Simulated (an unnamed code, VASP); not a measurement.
# C ((6,3) C nanotube): VASP beside the unnamed code

One calculation is typed for both programs; each brings its own data sets. How far apart do they land? The structure shown is the start of the unnamed-code relaxation below; VASP solves that cell, so the two are compared at the walk's first step.

Program: the unnamed code. Level of theory: plane waves, with VASP 6.6.1 beside it; PBE. Results are calculated unless marked as measured.

### 1. Starting point

The cell holds 84 atoms: 84 C. Its edges and angles: a = 13.014 Å, b = 12.997 Å, c = 11.271 Å, α = 90.0°, β = 90.0°, γ = 90.0°. Vacuum lies along a and b. The structure's axis is c.

### 2. The unnamed code: relaxation, PBE

The unnamed code runs on its default PAW (the set named soft_2) files.

The two programs are compared at the cell with which this relaxation starts, whose forces are those of its first step.

The input, input.yaml:

```yaml
crystal:
  lattice:
    - [13.014, 0.0, 0.0]
    - [0.0, 12.997, 0.0]
    - [0.0, 0.0, 11.2709005851]
  atoms:
    - { symbol: C, position: [0.738740831, 0.499984521, 0.0] }
    - { symbol: C, position: [0.263923657, 0.464355351, 0.047619048] }
    - { symbol: C, position: [0.587221165, 0.722513739, 0.047619048] }
    - { symbol: C, position: [0.648852085, 0.313084473, 0.047619048] }
    - { symbol: C, position: [0.271863739, 0.570446964, 0.071428571] }
    - { symbol: C, position: [0.553124031, 0.266923973, 0.071428571] }
    - { symbol: C, position: [0.675009138, 0.662582626, 0.071428571] }
    - { symbol: C, position: [0.351145853, 0.313084473, 0.119047619] }
    - { symbol: C, position: [0.412776773, 0.722513739, 0.119047619] }
    - { symbol: C, position: [0.736074281, 0.464355351, 0.119047619] }
    - { symbol: C, position: [0.284899985, 0.396262819, 0.142857143] }
    - { symbol: C, position: [0.517840171, 0.738370212, 0.142857143] }
    - { symbol: C, position: [0.697256752, 0.365320532, 0.142857143] }
    - { symbol: C, position: [0.284899985, 0.603706223, 0.19047619] }
    - { symbol: C, position: [0.517840171, 0.26159883, 0.19047619] }
    - { symbol: C, position: [0.697256752, 0.63464851, 0.19047619] }
    - { symbol: C, position: [0.351145853, 0.686884569, 0.214285714] }
    - { symbol: C, position: [0.412776773, 0.277455303, 0.214285714] }
    - { symbol: C, position: [0.736074281, 0.535613691, 0.214285714] }
    - { symbol: C, position: [0.271863739, 0.429522078, 0.261904762] }
    - { symbol: C, position: [0.553124031, 0.733045069, 0.261904762] }
    - { symbol: C, position: [0.675009138, 0.337386416, 0.261904762] }
    - { symbol: C, position: [0.263923657, 0.535613691, 0.285714286] }
    - { symbol: C, position: [0.587221165, 0.277455303, 0.285714286] }
    - { symbol: C, position: [0.648852085, 0.686884569, 0.285714286] }
    - { symbol: C, position: [0.380628038, 0.707011474, 0.333333333] }
    - { symbol: C, position: [0.380628038, 0.292957568, 0.333333333] }
    - { symbol: C, position: [0.738740831, 0.499984521, 0.333333333] }
    - { symbol: C, position: [0.302741186, 0.365320532, 0.357142857] }
    - { symbol: C, position: [0.482157768, 0.738370212, 0.357142857] }
    - { symbol: C, position: [0.715097954, 0.396262819, 0.357142857] }
    - { symbol: C, position: [0.271863739, 0.570446964, 0.404761905] }
    - { symbol: C, position: [0.553124031, 0.266923973, 0.404761905] }
    - { symbol: C, position: [0.675009138, 0.662582626, 0.404761905] }
    - { symbol: C, position: [0.324988801, 0.662582626, 0.428571429] }
    - { symbol: C, position: [0.446873907, 0.266923973, 0.428571429] }
    - { symbol: C, position: [0.7281342, 0.570446964, 0.428571429] }
    - { symbol: C, position: [0.284899985, 0.396262819, 0.476190476] }
    - { symbol: C, position: [0.517840171, 0.738370212, 0.476190476] }
    - { symbol: C, position: [0.697256752, 0.365320532, 0.476190476] }
    - { symbol: C, position: [0.261257108, 0.499984521, 0.5] }
    - { symbol: C, position: [0.6193699, 0.707011474, 0.5] }
    - { symbol: C, position: [0.6193699, 0.292957568, 0.5] }
    - { symbol: C, position: [0.351145853, 0.686884569, 0.547619048] }
    - { symbol: C, position: [0.412776773, 0.277455303, 0.547619048] }
    - { symbol: C, position: [0.736074281, 0.535613691, 0.547619048] }
    - { symbol: C, position: [0.324988801, 0.337386416, 0.571428571] }
    - { symbol: C, position: [0.446873907, 0.733045069, 0.571428571] }
    - { symbol: C, position: [0.7281342, 0.429522078, 0.571428571] }
    - { symbol: C, position: [0.263923657, 0.535613691, 0.619047619] }
    - { symbol: C, position: [0.587221165, 0.277455303, 0.619047619] }
    - { symbol: C, position: [0.648852085, 0.686884569, 0.619047619] }
    - { symbol: C, position: [0.302741186, 0.63464851, 0.642857143] }
    - { symbol: C, position: [0.482157768, 0.26159883, 0.642857143] }
    - { symbol: C, position: [0.715097954, 0.603706223, 0.642857143] }
    - { symbol: C, position: [0.302741186, 0.365320532, 0.69047619] }
    - { symbol: C, position: [0.482157768, 0.738370212, 0.69047619] }
    - { symbol: C, position: [0.715097954, 0.396262819, 0.69047619] }
    - { symbol: C, position: [0.263923657, 0.464355351, 0.714285714] }
    - { symbol: C, position: [0.587221165, 0.722513739, 0.714285714] }
    - { symbol: C, position: [0.648852085, 0.313084473, 0.714285714] }
    - { symbol: C, position: [0.324988801, 0.662582626, 0.761904762] }
    - { symbol: C, position: [0.446873907, 0.266923973, 0.761904762] }
    - { symbol: C, position: [0.7281342, 0.570446964, 0.761904762] }
    - { symbol: C, position: [0.351145853, 0.313084473, 0.785714286] }
    - { symbol: C, position: [0.412776773, 0.722513739, 0.785714286] }
    - { symbol: C, position: [0.736074281, 0.464355351, 0.785714286] }
    - { symbol: C, position: [0.261257108, 0.499984521, 0.833333333] }
    - { symbol: C, position: [0.6193699, 0.707011474, 0.833333333] }
    - { symbol: C, position: [0.6193699, 0.292957568, 0.833333333] }
    - { symbol: C, position: [0.284899985, 0.603706223, 0.857142857] }
    - { symbol: C, position: [0.517840171, 0.26159883, 0.857142857] }
    - { symbol: C, position: [0.697256752, 0.63464851, 0.857142857] }
    - { symbol: C, position: [0.324988801, 0.337386416, 0.904761905] }
    - { symbol: C, position: [0.446873907, 0.733045069, 0.904761905] }
    - { symbol: C, position: [0.7281342, 0.429522078, 0.904761905] }
    - { symbol: C, position: [0.271863739, 0.429522078, 0.928571429] }
    - { symbol: C, position: [0.553124031, 0.733045069, 0.928571429] }
    - { symbol: C, position: [0.675009138, 0.337386416, 0.928571429] }
    - { symbol: C, position: [0.302741186, 0.63464851, 0.976190476] }
    - { symbol: C, position: [0.482157768, 0.26159883, 0.976190476] }
    - { symbol: C, position: [0.715097954, 0.603706223, 0.976190476] }
    - { symbol: C, position: [0.380628038, 0.707011474, 0.0] }
    - { symbol: C, position: [0.380628038, 0.292957568, 0.0] }
kpoints:
  mp_grid: { grid: [1, 1, 8] }
scf:
  occupations: { method: fermi_dirac, width: 0.05 }
hamiltonian:
  xc: pbe
relax:
  cell: { fix: [a, b, alpha, beta, gamma] }
  max_steps: 60
```

Command:

```bash
$ dft run input.yaml --threads 4 --pin off --max-ram 16384MiB --backend cpu --events-out ev --progress --plain --runs-dir out
```

Numbers of over 12 decimals in the logs are rounded to 6 here.

What it wrote:

```text
Engine: dft, x86_64-unknown-linux-gnu
Pseudopotentials: kind: paw
Pseudopotential: C, paw, valence charge 4, recommended cutoff 420 eV (normal), C.paw
Functional definition: PBE
  parameter kappa = 0.804
  parameter beta = 0.066725
  exchange = pbe_x(kappa = kappa, mu = beta*pi^2/3)
  correlation = pbe_c(beta = beta)
Crystal: 84 atoms, lattice volume = 1906.393 Å³
Basis set: ecut = 420 eV, 37253 PW (Γ), exchange–correlation on 180×180×160 points (8 copies of the dense FFT grid, shifted against one another)
Bands: 252, of which v1, the nominal top of the filled ones, is band 168 counted from 1 (167 counted from 0)
Symmetry: 4 space group operations
Space group: P2221 (ITA 17), of the structure as read, at distance tolerance 1.2e-4 Å
k-points: 5 of 8
Non-local potential: C, projectors of the file, l = 0: 2, l = 1: 2, l = 2: 1
PAW form: soft (Blöchl's): semilocal exchange-correlation on the pseudo side does not see the compensation charge
PAW one-centre angular grid: C, 110 points (default); XC on 64 Gauss nodes
Initial density: superposition of atomic densities (neutral atoms: chi_scale 0, normalization atom), corrected by the library's trained network
Initial wavefunctions: pseudopotential atomic-orbital guess
Functional: x = pbe(κ = 0.804, μ = 0.219515), c = pbe(β = 0.066725)
SCF iter   1: F=—  HF=-21061.347193 eV  |F-HF|=—  |Δ(HF+E_count)|=         —  Δρ=3.22e-3  dr2=1.59e-1  ethr=1.77e-3  ⟨swp⟩=9.4  Hψ=7081  notcnv=0  defer=272
preconditioner: auto → LDOS  [insulator: Δε(μ)=0.176 eV  Ē_g=14.453 eV  σ=0.050 eV  W_gap=0.71  n_scr=270 (ndim 8)  ℏωp=15.6 eV  f_vac=0.582  D(μ)=2.59/eV (n_scr^D=4)  ε∞_Penn≈2.2  β→1.0]
SCF iter   2: F=—  HF=-21061.444278 eV  |F-HF|=—  |Δ(HF+E_count)|=   9.71e-2  Δρ=1.12e-3  dr2=1.18e-1  ethr=4.72e-5  ⟨swp⟩=2.6  Hψ=2484  notcnv=0  defer=358
SCF iter   3: F=—  HF=-21061.418059 eV  |F-HF|=—  |Δ(HF+E_count)|=   2.62e-2  Δρ=6.57e-4  dr2=3.21e-2  ethr=3.52e-5  ⟨swp⟩=2.0  Hψ=1600  notcnv=0  defer=358
SCF iter   4: F=—  HF=-21061.410793 eV  |F-HF|=—  |Δ(HF+E_count)|=   7.27e-3  Δρ=1.95e-4  dr2=2.85e-3  ethr=9.56e-6  ⟨swp⟩=2.0  Hψ=1484  notcnv=0  defer=358
SCF iter   5: F=—  HF=-21061.410154 eV  |F-HF|=—  |Δ(HF+E_count)|=   6.39e-4  Δρ=3.80e-5  dr2=9.84e-5  ethr=8.49e-7  ⟨swp⟩=2.0  Hψ=1569  notcnv=0  defer=358
SCF iter   6: F=—  HF=-21061.409116 eV  |F-HF|=—  |Δ(HF+E_count)|=   1.04e-3  Δρ=4.78e-6  dr2=1.49e-6  ethr=2.93e-8  ⟨swp⟩=2.0  Hψ=1657  notcnv=0  defer=358
SCF iter   7: F=-21061.409116 eV  HF=-21061.409116 eV  |F-HF|=4.34e-8  |Δ(HF+E_count)|=   4.52e-7  Δρ=1.44e-6  dr2=6.83e-8  ethr=2.98e-11  ⟨swp⟩=3.2  Hψ=4846  notcnv=0
SCF 1 converged in 7 iterations: F = -21061.409116 eV  dr2 = 6.83e-8
  greatest PAW one-centre occupation: 0.676 electrons in one spin orbital (limit 2), on the C atom at site 67 (counted from 0), in its partial waves of l = 0
relax step   1: F+E_penalty+E_count = -21061.40911588 eV  Δ(F+E_penalty+E_count) = +0.000e0 eV  max|allowed force component| = 3.136e-1 eV/Å  Δτ_max = 0.0000 Å  P = +3.008 GPa  Ω = 1906.393 Å³  fix = [a, b, alpha, beta, gamma]  reactions: a +3.385, b +3.385 GPa  (7 SCF iters, dr2 threshold 1.00e-7 eV, accepted)
Crystal: 84 atoms, lattice volume = 1908.359 Å³
Basis set: ecut = 420 eV, 37309 PW (Γ), exchange–correlation on 180×180×160 points (8 copies of the dense FFT grid, shifted against one another)
Initial density: handed on by an earlier stage of this run
Initial wavefunctions: those handed on with the density
iter 1 solved again at ethr=3.70e-4 eV; its pass at ethr=3.10e-3 eV (dr2=1.24e0 eV) is discarded
SCF iter   1: F=—  HF=-21062.374315 eV  |F-HF|=—  |Δ(HF+E_count)|=         —  Δρ=8.56e-3  dr2=1.22e0  ethr=3.70e-4  ⟨swp⟩=7.6  Hψ=5565  notcnv=0  defer=1
preconditioner: auto → Resta (q_TF=auto, 2.043 Å⁻¹)  ε∞=2.2  [insulator: Δε(μ)=0.241 eV  Ē_g=14.002 eV  σ=0.050 eV  W_gap=0.83  n_scr=270 (ndim 8)  ℏωp=15.6 eV  f_vac=0.578  D(μ)=1.71/eV (n_scr^D=0)  ε∞_Penn≈2.2  vacuum switching on, ρ_ref=1.4e-2 e/Å³]
SCF iter   2: F=—  HF=-21062.034476 eV  |F-HF|=—  |Δ(HF+E_count)|=   3.40e-1  Δρ=3.22e-3  dr2=8.69e-2  ethr=3.64e-4  ⟨swp⟩=3.4  Hψ=2276  notcnv=0  defer=112
SCF iter   3: F=—  HF=-21062.017345 eV  |F-HF|=—  |Δ(HF+E_count)|=   1.71e-2  Δρ=1.05e-3  dr2=1.22e-2  ethr=2.59e-5  ⟨swp⟩=2.6  Hψ=1791  notcnv=0  defer=126
SCF iter   4: F=—  HF=-21062.015003 eV  |F-HF|=—  |Δ(HF+E_count)|=   2.34e-3  Δρ=6.50e-5  dr2=7.89e-5  ethr=3.62e-6  ⟨swp⟩=2.0  Hψ=1423  notcnv=0  defer=126
SCF iter   5: F=—  HF=-21062.014212 eV  |F-HF|=—  |Δ(HF+E_count)|=   7.91e-4  Δρ=1.74e-5  dr2=1.01e-5  ethr=2.50e-9  ⟨swp⟩=5.0  Hψ=4576  notcnv=0
SCF iter   6: F=-21062.014205 eV  HF=-21062.014212 eV  |F-HF|=7.15e-6  |Δ(HF+E_count)|=   1.39e-7  Δρ=1.04e-5  dr2=7.79e-6  ethr=2.50e-9  ⟨swp⟩=4.0  Hψ=3544  notcnv=0
SCF 2 converged in 6 iterations: F = -21062.014205 eV  dr2 = 7.79e-6
[...]
atom  61  C      0.00585980     0.00558581    -0.00359149
  atom  62  C      0.00598010     0.00598340     0.00361988
  atom  63  C     -0.00762483     0.00258220     0.00329111
  atom  64  C      0.00180058    -0.00807047     0.00360377
  atom  65  C      0.00668556    -0.00499098    -0.00345202
  atom  66  C     -0.00715320    -0.00375108    -0.00335988
  atom  67  C      0.00061121     0.00834120    -0.00369959
  atom  68  C      0.00060885     0.00829077     0.00364838
  atom  69  C      0.00659315    -0.00475707     0.00348579
  atom  70  C     -0.00735405    -0.00382930     0.00336490
  atom  71  C     -0.00297090    -0.00750716    -0.00348283
  atom  72  C      0.00807322     0.00138370    -0.00331841
  atom  73  C     -0.00514385     0.00677617    -0.00368171
  atom  74  C     -0.00498686     0.00623141     0.00357822
  atom  75  C      0.00833955     0.00126072     0.00343343
  atom  76  C     -0.00296878    -0.00771666     0.00351527
  atom  77  C      0.00296878    -0.00771666    -0.00351527
  atom  78  C     -0.00833955     0.00126072    -0.00343343
  atom  79  C      0.00498686     0.00623141    -0.00357822
  atom  80  C      0.00514385     0.00677617     0.00368171
  atom  81  C     -0.00807322     0.00138370     0.00331841
  atom  82  C      0.00297090    -0.00750716     0.00348283
  atom  83  C     -0.00659315    -0.00475707    -0.00348579
  atom  84  C      0.00735405    -0.00382930    -0.00336490
  max |Σ_I F_I| component: 4.34e-18 eV/Å
--- Stress (GPa, compression-positive) ---
       -0.009327      -0.000000       0.000000
       -0.000000      -0.008340       0.000000
        0.000000       0.000000       0.047349
  P = ⅓ Tr σ = 0.0099 GPa (0.099 kbar)
--- Relaxed structure (4 steps of the walk, 4 accepted, 1 SCFs on fresh bases) ---
  F+E_penalty+E_count = -21062.09087144 eV   max|allowed force component| = 8.358e-3 eV/Å   (the final SCF, on the basis selected at the relaxed cell)
  cell:  # Å, volume = 1911.0036 Å³
    - [13.014, 0, 0]
    - [0, 12.997, 0]
    - [0, 0, 11.298156]
  atoms:
    - { symbol: C, position: [0.742609, 0.500022, 0.000110939] }
    - { symbol: C, position: [0.260094, 0.463816, 0.047508] }
    - { symbol: C, position: [0.588666, 0.726097, 0.047507] }
    - { symbol: C, position: [0.651219, 0.310054, 0.047508] }
    - { symbol: C, position: [0.268161, 0.571551, 0.071540] }
    - { symbol: C, position: [0.554020, 0.263164, 0.071540] }
    - { symbol: C, position: [0.677805, 0.665228, 0.071539] }
    - { symbol: C, position: [0.348717, 0.310095, 0.118936] }
    - { symbol: C, position: [0.411403, 0.726121, 0.118936] }
    - { symbol: C, position: [0.739890, 0.463743, 0.118936] }
    - { symbol: C, position: [0.281438, 0.394555, 0.142969] }
    - { symbol: C, position: [0.518093, 0.742231, 0.142967] }
    - { symbol: C, position: [0.700458, 0.363184, 0.142968] }
    - { symbol: C, position: [0.281438, 0.605414, 0.190364] }
    - { symbol: C, position: [0.518093, 0.257738, 0.190366] }
    - { symbol: C, position: [0.700458, 0.636785, 0.190365] }
    - { symbol: C, position: [0.348717, 0.689874, 0.214397] }
    - { symbol: C, position: [0.411403, 0.273848, 0.214397] }
    - { symbol: C, position: [0.739890, 0.536226, 0.214397] }
    - { symbol: C, position: [0.268161, 0.428418, 0.261793] }
    - { symbol: C, position: [0.554020, 0.736805, 0.261793] }
    - { symbol: C, position: [0.677805, 0.334741, 0.261794] }
    - { symbol: C, position: [0.260094, 0.536154, 0.285825] }
    - { symbol: C, position: [0.588666, 0.273872, 0.285826] }
[...]
- { symbol: C, position: [0.268185, 0.428349, 0.928683] }
    - { symbol: C, position: [0.553949, 0.736823, 0.928682] }
    - { symbol: C, position: [0.677855, 0.334798, 0.928683] }
    - { symbol: C, position: [0.299577, 0.636851, 0.976079] }
    - { symbol: C, position: [0.481833, 0.257745, 0.976080] }
    - { symbol: C, position: [0.718590, 0.605346, 0.976079] }
    - { symbol: C, position: [0.378669, 0.710336, 0.000111899] }
    - { symbol: C, position: [0.378737, 0.289603, 0.00011114] }
```

The job ended after 3.1 min (4 threads of AMD EPYC 9R14 (Zen 4), shared host; peak memory 7.3 GiB).

[end of part 1 of 2]

[Lines on the potential files, build, host, timing and source positions are cut from VASP's logs without a mark.]

[Logs are printed without paths, hosts, clocks, repeated set-up lines and the standing remarks that a program may print on its own settings, such as how far it seeks lower states.]

[Hosts, paths, dates, database ids (printed as entryN), source tags and the programs' standing remarks are cut or masked in the printed files.]

[VASP runs that did not converge can be left out without a line of their own.]
